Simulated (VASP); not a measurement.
# B2AsN (I-42d) in VASP: single point with PBE

Aim: the single point of B2AsN with PBE.

Everything below comes from runs of VASP 6.6.1. Logs are shortened: lines on timing, memory, paths and dates and some standing lists are left out, and cuts for length are marked.

### Step 1. The cell of the first run

The structure is tetragonal, space group I-42d (No. 122). The conventional cell has a = 4.260 Å, b = 4.260 Å, c = 8.315 Å, α = 90.00°, β = 90.00°, γ = 90.00°. Within 2.2 Å of N (site symmetry -4) lie 4 B at 1.66 Å. Within 2.2 Å of B (site symmetry 2) lie 2 N at 1.66 Å and 2 As at 2.04 Å. Within 2.7 Å of As (site symmetry -4) lie 4 B at 2.04 Å.

### Step 2. Single point, PBE

The input, INCAR:

```
SYSTEM = B2AsN
  PREC = Accurate
  ENCUT = 600
  EDIFF = 1E-6
  ISMEAR = -1
  SIGMA = 0.02
  LREAL = .False.
  LASPH = .True.
  NELM = 120
  ALGO = Normal
  ISIF = 2
  LWAVE = .False.
  LCHARG = .False.
  GGA = PE
  NBANDS = 36
  GGA_COMPAT = .False.
```

The input, KPOINTS:

```
regular mesh
0
Gamma
  8 8 8
  0 0 0
```

The input, POSCAR:

```
B2AsN
1.0
   -2.1302400568      2.1302400568      4.1576444089
    2.1302400568     -2.1302400568      4.1576444089
    2.1302400568      2.1302400568     -4.1576444089
N B As
2 4 2
Direct
    0.0000000000      0.0000000000      0.0000000000
    0.2500000000      0.7500000000      0.5000000000
    0.6250000000      0.7024460930      0.5774460930
    0.9524460930      0.3750000000      0.0774460930
    0.1250000000      0.0475539070      0.4225539070
    0.2975539070      0.8750000000     -0.0774460930
    0.5000000000      0.5000000000      0.0000000000
    0.7500000000      0.2500000000      0.5000000000
```

Potentials or basis: VASP PAW PBE potentials, release 64 (N, B, As_d).

Command:

```
cat potpaw_PBE.64/N/POTCAR potpaw_PBE.64/B/POTCAR potpaw_PBE.64/As_d/POTCAR > POTCAR
mpirun -np 1 vasp_std > vasp.out
```

OUTCAR:

```text
SYSTEM = B2AsN
   PREC = Accurate
   ENCUT = 600
   EDIFF = 1E-6
   ISMEAR = -1
   LREAL = .False.
   LASPH = .True.
   NELM = 120
   ISIF = 2
   GGA = PE

 ion  position               nearest neighbor table
   1  0.000  0.000  0.000-   4 1.66   5 1.66   6 1.66   3 1.66
   2  0.250  0.750  0.500-   3 1.66   6 1.66   5 1.66   4 1.66
   3  0.625  0.702  0.577-   2 1.66   1 1.66   8 2.04   7 2.04
   4  0.952  0.375  0.077-   1 1.66   2 1.66   7 2.04   8 2.04
   5  0.125  0.048  0.423-   1 1.66   2 1.66   7 2.04   8 2.04
   6  0.298  0.875  0.923-   2 1.66   1 1.66   8 2.04   7 2.04
   7  0.500  0.500  0.000-   4 2.04   6 2.04   5 2.04   3 2.04
   8  0.750  0.250  0.500-   3 2.04   5 2.04   6 2.04   4 2.04

  LATTYP: Found a body centered tetragonal cell.
 ALAT       =     4.2604801136
 C/A-ratio  =     1.9517257671

  Lattice vectors:

 A1 = (  -2.1302400568,   2.1302400568,   4.1576444089)
 A2 = (   2.1302400568,  -2.1302400568,   4.1576444089)
 A3 = (   2.1302400568,   2.1302400568,  -4.1576444089)

Analysis of symmetry for initial positions (statically):
=====================================================================
 Subroutine PRICEL returns:
 Original cell was already a primitive cell.

 Routine SETGRP: Setting up the symmetry group for a
 body centered tetragonal supercell.

 Subroutine GETGRP returns: Found  8 space group operations
 (whereof  4 operations were pure point group operations)
 out of a pool of 16 trial point group operations.

The static configuration has the point symmetry S_4 .
 The point group associated with its full space group is D_2d.

Analysis of symmetry for dynamics (positions and initial velocities):
=====================================================================
 Subroutine PRICEL returns:
 Original cell was already a primitive cell.

 Routine SETGRP: Setting up the symmetry group for a
 body centered tetragonal supercell.

 Subroutine GETGRP returns: Found  8 space group operations
 (whereof  4 operations were pure point group operations)
 out of a pool of 16 trial point group operations.

The dynamic configuration has the point symmetry S_4 .
 The point group associated with its full space group is D_2d.

 Subroutine INISYM returns: Found  8 space group operations
 (whereof  4 operations are pure point group operations),
 and found     1 'primitive' translations

----------------------------------------------------------------------------------------

                                     Primitive cell

  volume of cell :      75.4683

  direct lattice vectors                    reciprocal lattice vectors
    -2.130240057  2.130240057  4.157644409     0.000000000  0.234715331  0.120260405
     2.130240057 -2.130240057  4.157644409     0.234715331  0.000000000  0.120260405
     2.130240057  2.130240057 -4.157644409     0.234715331  0.234715331  0.000000000

  length of vectors
     5.134379459  5.134379459  5.134379459     0.263730642  0.263730642  0.331937604

  position of ions in fractional coordinates (direct lattice)
     0.000000000  0.000000000  0.000000000
     0.250000000  0.750000000  0.500000000
     0.625000000  0.702446093  0.577446093
     0.952446093  0.375000000  0.077446093
     0.125000000  0.047553907  0.422553907
     0.297553907  0.875000000  0.922553907
     0.500000000  0.500000000  0.000000000
     0.750000000  0.250000000  0.500000000

  ion indices of the primitive-cell ions
   primitive index   ion index
                 1           1
                 2           2
                 3           3
                 4           4
                 5           5
                 6           6
                 7           7
                 8           8

----------------------------------------------------------------------------------------

 KPOINTS: regular mesh

Automatic generation of k-mesh.
 Grid dimensions read from file:
 generate k-points for:    8    8    8

 Generating k-lattice:

  Cartesian coordinates                     Fractional coordinates (reciprocal lattice)
     0.000000000  0.029339416  0.015032551     0.125000000  0.000000000 -0.000000000
     0.029339416  0.000000000  0.015032551     0.000000000  0.125000000 -0.000000000
     0.029339416  0.029339416  0.000000000     0.000000000  0.000000000  0.125000000

  Length of vectors
     0.032966330  0.032966330  0.041492201

  Shift w.r.t. Gamma in fractional coordinates (k-lattice)
     0.000000000  0.000000000  0.000000000

 Subroutine IBZKPT returns following result:
 ===========================================

 Found     59 irreducible k-points:

 Following reciprocal coordinates:
            Coordinates               Weight
  0.000000  0.000000  0.000000      1.000000
  0.125000 -0.000000  0.000000      8.000000
  0.250000 -0.000000  0.000000      8.000000
  0.375000  0.000000  0.000000      8.000000
  0.500000 -0.000000  0.000000      4.000000
  0.125000  0.125000  0.000000      8.000000
[... 16 lines left out ...]
  0.250000  0.125000  0.125000     16.000000
  0.375000  0.125000  0.125000      8.000000
 [... further k-points ...]
   k-points           NKPTS =     59   k-points in BZ     NKDIM =     59   number of bands    NBANDS=     36
   number of dos      NEDOS =    301   number of ions     NIONS =      8
   total plane-waves  NPLWV =  74088
   dimension x,y,z NGX =    42 NGY =   42 NGZ =   42
   dimension x,y,z NGXF=    84 NGYF=   84 NGZF=   84
   ions per type =               2   4   2
   NGX,Y,Z   is equivalent  to a cutoff of  13.60, 13.60, 13.60 a.u.
   NGXF,Y,Z  is equivalent  to a cutoff of  27.20, 27.20, 27.20 a.u.
 SYSTEM =  B2AsN
   PREC   = accura    normal or accurate (medium, high low for compatibility)
   ISTART =      0    job   : 0-new  1-cont  2-samecut
   ICHARG =      2    charge: 1-file 2-atom 10-const
   ISPIN  =      1    spin polarized calculation?
   LNONCOLLINEAR =      F non collinear calculations
   LSORBIT =      F    spin-orbit coupling
   LASPH  =      T    aspherical Exc in radial PAW
   ENCUT  =  600.0 eV  44.10 Ry    6.64 a.u.  10.25 10.25 10.25*2*pi/ulx,y,z
   NELM   =    120;   NELMIN=  2; NELMDL= -5     # of ELM steps
   EDIFF  = 0.1E-05   stopping-criterion for ELM
   LREAL  =      F    real-space projection
   EDIFFG = 0.1E-04   stopping-criterion for IOM
   NSW    =      0    number of steps for IOM
   IBRION =     -1    ionic relax: 0-MD 1-quasi-New 2-CG
   NFREE  =      0    steps in history (QN), initial steepest desc. (CG)
   ISIF   =      2    stress and relaxation
   ISYM   =      2    0-nonsym 1-usesym 2-fastsym
   POTIM  = 0.5000    time-step for ionic-motion
   TEBEG  =    0.0;   TEEND  =   0.0 temperature during run
   PSTRESS=    0.0 pullay stress
   NELECT =      52.0000    total number of electrons
   NUPDOWN=      -1.0000    fix difference up-down
   EMIN   =  10.00;   EMAX   =-10.00  energy-range for DOS
   EFERMI =   0.00;   METHOD = LEGACY
   ISMEAR =    -1;   SIGMA  =   0.02  broadening in eV -4-tet -1-fermi 0-gaus
   EFERMI_NEDOS =   21; number of points for ismear=-14 and -15
   IALGO  =     38    algorithm
   IMIX   =      4    mixing-type and parameters
     AMIX     =   0.40;   BMIX     =  1.00
     AMIX_MAG =   1.60;   BMIX_MAG =  1.00
  volume/ion in A,a.u.               =       9.43        63.66
  Fermi-wavevector in a.u.,A,eV,Ry     =   1.445954  2.732457 28.446828  2.090783
  Thomas-Fermi vector in A             =   2.564077
   LORBIT       =      0    0 simple, 1 ext, 2 COOP (PROOUT), +10 PAW based schemes
   GGA     = PE    functional components
   LHFCALC =     F    Hartree Fock is set to
   AEXX    =    0.0000 exact exchange contribution
   IVDW    =     0    specifies the selected vdW correction
   LEPSILON=     F    determine dielectric tensor
   LRPA    =     F    only Hartree local field effects (RPA)
 non-spin polarized calculation
  energy-cutoff  :      600.00
  volume of cell :       75.47
 maximum number of plane-waves:      2544
 NGX is ok and might be reduce to    42
   NGX = 21   NGY = 21   NGZ = 21

 number of electron      52.0000008 magnetization

 Free energy of the ion-electron system (eV)
  ---------------------------------------------------
  ext. energy  EPLUGINS =         0.00000000
  ---------------------------------------------------
  free energy    TOTEN  =       -53.65121913 eV

  energy without entropy =      -53.65121913  energy(sigma->0) =      -53.65121913

 E-fermi :   6.2009     XC(G=0): -11.9862

 val. band max:        5.6987659602   @ k =   0.1250  -0.0000   0.0000
 cond. band min:       7.7034890514   @ k =   0.0000   0.0000   0.0000
 fundamental gap:      2.0047230912
 Fermi energy:         6.2009293787

 k-point     1 :       0.0000    0.0000    0.0000
  band No.  band energies     occupation
      1     -28.8603      2.00000
      2     -28.8603      2.00000
      3     -28.8460      2.00000
      4     -28.8378      2.00000
      5     -28.8333      2.00000
      6     -28.8333      2.00000
[... 28 lines left out ...]
     35      14.0595      0.00000
     36      14.0619      0.00000

 k-point     2 :       0.1250   -0.0000    0.0000
  band No.  band energies     occupation
      1     -28.8609      2.00000
      2     -28.8597      2.00000
      3     -28.8455      2.00000
      4     -28.8375      2.00000
      5     -28.8353      2.00000
      6     -28.8330      2.00000
[... 28 lines left out ...]
     35      13.6432      0.00000
     36      14.2522      0.00000

 k-point     3 :       0.2500   -0.0000    0.0000
  band No.  band energies     occupation
      1     -28.8622      2.00000
      2     -28.8579      2.00000
      3     -28.8443      2.00000
      4     -28.8393      2.00000
      5     -28.8369      2.00000
      6     -28.8324      2.00000
[... 28 lines left out ...]
     35      13.6029      0.00000
     36      14.2853      0.00000
[... 742 lines left out ...]
 k-point    23 :       0.2500    0.1250    0.1250
  band No.  band energies     occupation
      1     -28.8597      2.00000
      2     -28.8553      2.00000
      3     -28.8451      2.00000
      4     -28.8412      2.00000
      5     -28.8395      2.00000
      6     -28.8334      2.00000
[... 28 lines left out ...]
     35      14.0872      0.00000
     36      14.4865      0.00000

 k-point    24 :       0.3750    0.1250    0.1250
  band No.  band energies     occupation
      1     -28.8601      2.00000
      2     -28.8527      2.00000
      3     -28.8481      2.00000
      4     -28.8408      2.00000
      5     -28.8393      2.00000
      6     -28.8340      2.00000
[... 28 lines left out ...]
     35      13.7107      0.00000
     36      13.8015      0.00000

 [... further k-points ...]

------------------------ aborting loop because EDIFF is reached ----------------------------------------

  FORCE on cell =-STRESS in cart. coord.  units (eV):
  Direction    XX          YY          ZZ          XY          YZ          ZX
  --------------------------------------------------------------------------------------
  -------------------------------------------------------------------------------------
  Total       -0.1002030     -0.1002030     -0.0697855      0.0000000      0.0000000      0.0000000
  in kB       -2.1272912     -2.1272912     -1.4815328      0.0000000      0.0000000      0.0000000
  external PRESSURE =      -1.9120384 kB  Pullay stress =       0.0000000 kB

 VOLUME and BASIS-vectors are now :
 -----------------------------------------------------------------------------
  energy-cutoff  :      600.00
  volume of cell :       75.47
      direct lattice vectors                 reciprocal lattice vectors
    -2.130240057  2.130240057  4.157644409     0.000000000  0.234715331  0.120260405
     2.130240057 -2.130240057  4.157644409     0.234715331  0.000000000  0.120260405
     2.130240057  2.130240057 -4.157644409     0.234715331  0.234715331  0.000000000

 POSITION                                       TOTAL-FORCE (eV/Angst)
 -----------------------------------------------------------------------------------
      0.00000      0.00000      0.00000         0.000000     -0.000000      0.000000
      2.13024      0.00000      2.07882         0.000000     -0.000000      0.000000
      1.39508      1.06512      3.11823        -0.018534      0.000000      0.000000
     -1.06512      1.39508      5.19706         0.000000     -0.018534      0.000000
      0.73516      1.06512     -1.03941         0.018534     -0.000000     -0.000000
      3.19536      0.73516      1.03941        -0.000000      0.018534     -0.000000
      0.00000      0.00000      4.15764         0.000000     -0.000000     -0.000000
      0.00000      2.13024      2.07882         0.000000     -0.000000      0.000000
 -----------------------------------------------------------------------------------
    total drift:                               -0.000004     -0.000004     -0.000004

  FREE ENERGIE OF THE ION-ELECTRON SYSTEM (eV)
  ---------------------------------------------------
  free  energy   TOTEN  =       -53.6512191319 eV

  energy  without entropy=      -53.6512191319  energy(sigma->0) =      -53.65121913
```

Run time: 2.6 min. Hardware: 1 thread of Intel Xeon 6975P-C (Granite Rapids), shared host; peak memory 0.36 GiB.

Results:

- Free energy: -53.6512 eV
- Pressure: -0.2 GPa
- Largest force: 0.019 eV/Å
- Band gap on the k mesh: 2.00 eV (least direct gap 2.05 eV)

Forces in eV/Å, atoms in the order of the input:
```
N    0.000  0.000  0.000
N    0.000  0.000  0.000
B   -0.019  0.000  0.000
B    0.000 -0.019  0.000
B    0.019  0.000  0.000
B    0.000  0.019  0.000
As   0.000  0.000  0.000
As   0.000  0.000  0.000
```

A k mesh can miss the band edges.
